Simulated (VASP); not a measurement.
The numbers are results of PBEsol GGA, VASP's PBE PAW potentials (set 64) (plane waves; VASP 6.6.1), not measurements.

The input files of a VASP run:

### POSCAR
```
SrTe(110) slab
1
    4.6778830215     0.0000000000     0.0000000000
    0.0000000000     6.6155258407    -0.0000000000
   -0.0000000000    -0.0000000000    24.2555990175
Te Sr
4 4
Direct
  0.5000000000   0.0000000000   0.3553570000
  0.5000000000   0.0000000000   0.5482140000
  0.0000000000   0.5000000000   0.4517860000
  0.0000000000   0.5000000000   0.6446430000
  0.5000000000   0.5000000000   0.3553570000
  0.0000000000   0.0000000000   0.4517860000
  0.5000000000   0.5000000000   0.5482140000
  0.0000000000   0.0000000000   0.6446430000
```

File KPOINTS:
```
Automatic mesh
0
Gamma
4 3 1
0 0 0
```

### INCAR
```
SYSTEM = SrTe(110) slab
PREC = Normal
ENCUT = 400
EDIFF = 1E-5
NELM = 100
ALGO = Normal
LREAL = .FALSE.
LASPH = .TRUE.
ISMEAR = 0
SIGMA = 0.05
GGA = PS
LMAXMIX = 4
LWAVE = .TRUE.
LCHARG = .FALSE.
NELMIN = 4
LDIPOL = .TRUE.
IDIPOL = 3
DIPOL = 0.5 0.5 0.5
IBRION = 2
ISIF = 2
NSW = 50
EDIFFG = -0.03
```

POTCAR, in this order: Te Sr_sv (PBE.64 set). Program: vasp_std.

Predict the energy per atom (σ→0).

The energy per atom (σ→0) is -4.113 eV/atom.

**OSZICAR**
```
...
  10 F= -.32905576E+02 E0= -.32905576E+02  d E =-.180741E-01
       N       E                     dE             d eps       ncg     rms          rms(c)
DAV:   1    -0.329037481920E+02    0.18241E-02   -0.10061E+00   456   0.386E+00    0.528E-01
DAV:   2    -0.329064093099E+02   -0.26611E-02   -0.35845E-02   500   0.739E-01    0.231E-01
DAV:   3    -0.329065197688E+02   -0.11046E-03   -0.22041E-03   722   0.125E-01    0.130E-01
DAV:   4    -0.329064841634E+02    0.35605E-04   -0.11551E-04   474   0.373E-02    0.669E-02
DAV:   5    -0.329064742477E+02    0.99157E-05   -0.76122E-05   436   0.268E-02
  11 F= -.32906474E+02 E0= -.32906474E+02  d E =-.189719E-01
```

The cell is a thin slab with vacuum, built from SrTe (rock salt): (110) face.
